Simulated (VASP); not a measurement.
Calculation: PBE GGA, VASP's PBE PAW potentials (set 64) (plane waves; VASP).

A VASP calculation is set up with these files.

### INCAR
```
# general
SYSTEM  = Ba(CuS)2
PREC    = Accurate
ENCUT   = 400   # plane-wave cut-off (eV)
LREAL   = .FALSE.
LASPH   = .TRUE.
ICHARG  = 11

# electronic loop
EDIFF   = 1E-6   # SCF stop (eV)
NELM    = 100
ALGO    = Normal   # blocked Davidson
LMAXMIX = 4   # l cut-off of mixed one-centre charges

# smearing
ISMEAR  = 0
SIGMA   = 0.05   # width (eV)

# functional
GGA     = PE   # PBE

# output
LWAVE   = .FALSE.
LCHARG  = .FALSE.
```

**POSCAR**
```
Ba(CuS)2
1
   -1.9637902912     1.9637902912     6.3251774919
    1.9637902912    -1.9637902912     6.3251774919
    1.9637902912     1.9637902912    -6.3251774919
Ba Cu S
1 2 2
Direct
  0.0000000000   0.0000000000   0.0000000000
  0.7500000000   0.2500000000   0.5000000000
  0.2500000000   0.7500000000   0.5000000000
  0.6396660872   0.6396660872   0.0000000000
  0.3603339128   0.3603339128   0.0000000000
```

**KPOINTS**
```
k-points along high-symmetry lines
10
Line-mode
Reciprocal
  0.000000   0.000000   0.000000 ! GAMMA
  0.000000   0.000000   0.500000 ! X

  0.000000   0.000000   0.500000 ! X
  0.250000   0.250000   0.250000 ! P

  0.250000   0.250000   0.250000 ! P
  0.000000   0.500000   0.000000 ! N

  0.000000   0.500000   0.000000 ! N
  0.000000   0.000000   0.000000 ! GAMMA

  0.000000   0.000000   0.000000 ! GAMMA
  0.500000   0.500000  -0.500000 ! M

  0.500000   0.500000  -0.500000 ! M
  0.273785   0.726215  -0.273785 ! S

 -0.273785   0.273785   0.273785 ! S_0
  0.000000   0.000000   0.000000 ! GAMMA

  0.000000   0.000000   0.500000 ! X
 -0.047571   0.047571   0.500000 ! R

  0.500000   0.500000  -0.047571 ! G
  0.500000   0.500000  -0.500000 ! M
```

POTCAR, in this order: Ba_sv Cu S (PBE.64 set). Program: vasp_std. Read from the step before: CHGCAR.

What VASP printed:

File OSZICAR:
```
       N       E                     dE             d eps       ncg     rms          rms(c)
DAV:   1     0.348596905887E+03    0.34860E+03   -0.17120E+04  4680   0.166E+03
DAV:   2     0.207232329741E+02   -0.32787E+03   -0.32077E+03  4854   0.370E+02
DAV:   3    -0.199323639948E+02   -0.40656E+02   -0.39848E+02  6650   0.149E+02
DAV:   4    -0.219438236055E+02   -0.20115E+01   -0.19979E+01  7374   0.313E+01
DAV:   5    -0.220025502774E+02   -0.58727E-01   -0.58664E-01  6960   0.439E+00
DAV:   6    -0.220037400450E+02   -0.11898E-02   -0.11894E-02  7360   0.673E-01
DAV:   7    -0.220037666472E+02   -0.26602E-04   -0.26595E-04  6984   0.933E-02
DAV:   8    -0.220037672265E+02   -0.57927E-06   -0.57917E-06  6504   0.136E-02
   1 F= -.22003767E+02 E0= -.22003767E+02  d E =-.768085E-12
```

File OUTCAR:
```
 val. band max:        5.4045361573   @ k =   0.0000   0.0000   0.0000

 cond. band min:       5.9333269273   @ k =   0.0000   0.0000   0.0000



 k-point     1 :       0.0000    0.0000    0.0000
  band No.  band energies     occupation
      1     -22.5914      2.00000
      2      -8.5382      2.00000
      3      -8.2825      2.00000
      4      -7.5097      2.00000
      5      -7.5097      2.00000
      6      -6.5190      2.00000
      7      -0.4766      2.00000
      8       1.4284      2.00000
      9       1.4284      2.00000
     10       1.4654      2.00000
     11       1.7510      2.00000
     12       1.7510      2.00000
     13       2.5095      2.00000
     14       3.2850      2.00000
     15       3.4191      2.00000
     16       3.8452      2.00000
     17       3.9386      2.00000
     18       3.9387      2.00000
     19       4.2493      2.00000
     20       5.4015      2.00000
     21       5.4045      2.00000
     22       5.4045      2.00000
     23       5.9333      0.00000
     24       6.7343      0.00000
     25       8.8276      0.00000
     26       8.9966      0.00000

 k-point     2 :       0.0000    0.0000    0.0556
  band No.  band energies     occupation
      1     -22.5872      2.00000
      2      -8.5104      2.00000
      3      -8.3267      2.00000
      4      -7.5327      2.00000
      5      -7.4572      2.00000
      6      -6.5507      2.00000
      7      -0.4189      2.00000
      8       1.3457      2.00000
      9       1.4334      2.00000
     10       1.4748      2.00000
     11       1.6522      2.00000
     12       1.7714      2.00000
     13       2.5295      2.00000
     14       3.2910      2.00000
     15       3.4166      2.00000
     16       3.8242      2.00000
     17       3.8913      2.00000
     18       3.8937      2.00000
     19       4.2732      2.00000
     20       5.2297      2.00000
     21       5.2416      2.00000
     22       5.3899      2.00000
     23       6.2120      0.00000
...
```

The density is held fixed in this step, so its total energy and stress have no physical meaning. Unless said otherwise, spin-orbit coupling is left out, though it shifts the bands of the heavy elements here.

The structure comes from a computed database's BaCu2S2 entry (I4/mmm); how it stands against other phases isn't given here. It was relaxed first.
